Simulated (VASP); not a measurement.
All values below come from LDA (Ceperley-Alder, Perdew-Zunger), VASP's LDA PAW potentials (set 64) (plane waves; VASP 6.6.1).

VASP input:

**INCAR**
```
SYSTEM = PtTe2
PREC = Accurate
ENCUT = 520
EDIFF = 1E-7
NELM = 100
ALGO = Normal
LREAL = .FALSE.
LASPH = .TRUE.
ISMEAR = -5
LMAXMIX = 6
LWAVE = .FALSE.
LCHARG = .TRUE.
LORBIT = 11
NEDOS = 601
ISIF = 2
LEFG = .TRUE.
```

**POSCAR**
```
PtTe2
1
    2.0134476443    -3.4873932422    -0.0000000000
    2.0134476443     3.4873932422     0.0000000000
   -0.0000000000    -0.0000000000     5.0648016622
Te Pt
2 1
Direct
  0.3333330000   0.6666670000   0.2640619261
  0.6666670000   0.3333330000   0.7359380739
  1.0000000000   0.0000000000   1.0000000000
```

**KPOINTS**
```
Automatic mesh
0
Gamma
10 10 7
0 0 0
```

POTCAR, in this order: Te Pt (LDA.64 set). Program: vasp_std.

Unless said otherwise, spin-orbit coupling is left out, though it shifts the bands of the heavy elements here.

### Question
Predict the energy per atom (σ→0), band gap (on the k-mesh).

### Answer

```
Item                                                        Result
------------------------  ----------------------------------------
energy per atom (σ→0)                               -5.462 eV/atom
band gap (on the k-mesh)  none (metal, semimetal or under 0.01 eV)
```

File OSZICAR:
```
...
DAV:   9    -0.163862563749E+02    0.81707E-03   -0.87755E-03  2827   0.805E-01    0.484E-01
DAV:  10    -0.163862482229E+02    0.81520E-05   -0.12520E-03  2666   0.284E-01    0.905E-02
DAV:  11    -0.163862985380E+02   -0.50315E-04   -0.21313E-04  2715   0.133E-01    0.271E-02
DAV:  12    -0.163862886372E+02    0.99008E-05   -0.15961E-05  2701   0.289E-02    0.298E-02
DAV:  13    -0.163862789460E+02    0.96912E-05   -0.13485E-06  2876   0.734E-03    0.711E-03
DAV:  14    -0.163862662852E+02    0.12661E-04   -0.22865E-06  2484   0.142E-02    0.239E-03
DAV:  15    -0.163862663104E+02   -0.25280E-07   -0.12200E-07  1340   0.258E-03
   1 F= -.16386266E+02 E0= -.16386266E+02  d E =0.000000E+00
```

The compound is PtTe2 in the 1T layered structure. It was relaxed first.
